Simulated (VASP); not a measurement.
These are PBE GGA + U (Dudarev), VASP's PBE PAW potentials (set 64) (plane waves; VASP) values and carry that method's errors.

VASP ran on this input.

INCAR:
```
SYSTEM = Ba(ZnAs)2
PREC = Accurate
ENCUT = 400
EDIFF = 1E-6
NELM = 100
ALGO = Normal
LREAL = .FALSE.
LASPH = .TRUE.
ISMEAR = 1
SIGMA = 0.1
GGA = PE
LMAXMIX = 4
LWAVE = .FALSE.
LCHARG = .FALSE.
ISIF = 2
LDAU = .TRUE.
LDAUTYPE = 2
LDAUL = -1 2 -1
LDAUU = 0 5.0 0
LDAUJ = 0 0 0
LDAUPRINT = 1
LORBIT = 10
```

**KPOINTS**
```
Automatic mesh
0
Gamma
10 10 10
0 0 0
```

POSCAR:
```
Ba(ZnAs)2
7.4044210
 -0.2773728020   0.2773728020   0.9198524773
  0.2773728020  -0.2773728020   0.9198524773
  0.2773728020   0.2773728020  -0.9198524773
Ba Zn As
1 2 2
direct
  0.0000000000   0.0000000000   0.0000000000
  0.7500000000   0.2500000000   0.5000000000
  0.2500000000   0.7500000000   0.5000000000
  0.6386100000   0.6386100000   0.0000000000
  0.3613900000   0.3613900000   0.0000000000
```

POTCAR, in this order: Ba_sv Zn As (PBE.64 set). Program: vasp_std.

The run wrote:

**OUTCAR**
```
 ion  position               nearest neighbor table
   1  0.000  0.000  0.000-   4 3.46   4 3.46   4 3.46   5 3.46   4 3.46   5 3.46   5 3.46   5 3.46
  LATTYP: Found a body centered tetragonal cell.
 ALAT       =     4.1075700000
 C/A-ratio  =     3.3163038001
 Subroutine PRICEL returns:
 Original cell was already a primitive cell.
 Subroutine GETGRP returns: Found 16 space group operations
The static configuration has the point symmetry D_4h.
The dynamic configuration has the point symmetry D_4h.
 Subroutine INISYM returns: Found 16 space group operations
 Subroutine IBZKPT returns following result:
 Found    102 irreducible k-points:

 Following reciprocal coordinates:
            Coordinates               Weight
  0.000000  0.000000  0.000000      1.000000
  0.100000  0.000000 -0.000000      8.000000
  0.200000  0.000000 -0.000000      8.000000
  0.300000  0.000000  0.000000      8.000000
  0.400000  0.000000 -0.000000      8.000000
  0.500000 -0.000000  0.000000      4.000000
  0.100000  0.100000 -0.000000      8.000000
  0.200000  0.100000 -0.000000     16.000000
  0.300000  0.100000 -0.000000     16.000000
...
```

### OSZICAR
```
       N       E                     dE             d eps       ncg     rms          rms(c)
DAV:   1     0.278891598420E+03    0.27889E+03   -0.17888E+04  5304   0.156E+03
DAV:   2     0.988707154090E+01   -0.26900E+03   -0.26418E+03  5652   0.338E+02
DAV:   3    -0.160094654862E+02   -0.25897E+02   -0.25523E+02  6124   0.117E+02
DAV:   4    -0.166578442822E+02   -0.64838E+00   -0.64687E+00  7228   0.161E+01
DAV:   5    -0.166655690256E+02   -0.77247E-02   -0.77115E-02  6650   0.158E+00    0.729E+00
DAV:   6    -0.158056540633E+02    0.85991E+00   -0.34040E+00  6432   0.255E+01    0.557E+00
DAV:   7    -0.157796642844E+02    0.25990E-01   -0.83572E-01  5646   0.580E+00    0.238E+00
DAV:   8    -0.157827339398E+02   -0.30697E-02   -0.27133E-02  6528   0.119E+00    0.700E-01
DAV:   9    -0.157835176413E+02   -0.78370E-03   -0.39149E-03  5906   0.815E-01    0.802E-02
DAV:  10    -0.157836892520E+02   -0.17161E-03   -0.84692E-04  6062   0.279E-01    0.497E-02
DAV:  11    -0.157837975029E+02   -0.10825E-03   -0.17385E-04  5668   0.975E-02    0.174E-02
DAV:  12    -0.157838050047E+02   -0.75018E-05   -0.17646E-05  6630   0.322E-02    0.824E-03
DAV:  13    -0.157838047939E+02    0.21077E-06   -0.18624E-06  4198   0.840E-03
   1 F= -.15783805E+02 E0= -.15783796E+02  d E =-.262814E-04
```

OUTCAR:
```
------------------------ aborting loop because EDIFF is reached ----------------------------------------
  FORCE on cell =-STRESS in cart. coord.  units (eV):
  Direction    XX          YY          ZZ          XY          YZ          ZX
  --------------------------------------------------------------------------------------
  Total        1.0080897      1.0080897      0.7182798      0.0000000      0.0000000     -0.0000000
  in kB       14.0549891     14.0549891     10.0144016      0.0000000      0.0000000     -0.0000000
  external PRESSURE =      12.7081266 kB  Pullay stress =       0.0000000 kB
  volume of cell :      114.92
      direct lattice vectors                 reciprocal lattice vectors
    -2.053785000  2.053785000  6.810975000     0.000000000  0.243452942  0.073410929
     2.053785000 -2.053785000  6.810975000     0.243452942  0.000000000  0.073410929
     2.053785000  2.053785000 -6.810975000     0.243452942  0.243452942  0.000000000
  FREE ENERGIE OF THE ION-ELECTRON SYSTEM (eV)
  ---------------------------------------------------
  free  energy   TOTEN  =       -15.7838047939 eV

  energy  without entropy=      -15.7837785125  energy(sigma->0) =      -15.78379603

 total charge

# of ion       s       p       d       tot
------------------------------------------
    1        2.009   5.594   0.297   7.900
    2        0.532   0.447   9.849  10.828
    3        0.532   0.447   9.849  10.828
    4        1.216   1.584   0.021   2.821
    5        1.216   1.584   0.021   2.821
--------------------------------------------------
tot          5.505   9.655  20.036  35.197
```
(Selected blocks of OUTCAR.)

The structure comes from a computed database's BaZn2As2 entry (I4/mmm); how it stands against other phases isn't given here. The cell was not relaxed at this level. The run is one of a series of settings (LDAU = .TRUE., LDAUJ = 0 0 0, LDAUL = -1 2 -1, LDAUTYPE = 2, LDAUU = 0 5.0 0 against the base run), some of them coarse on purpose.
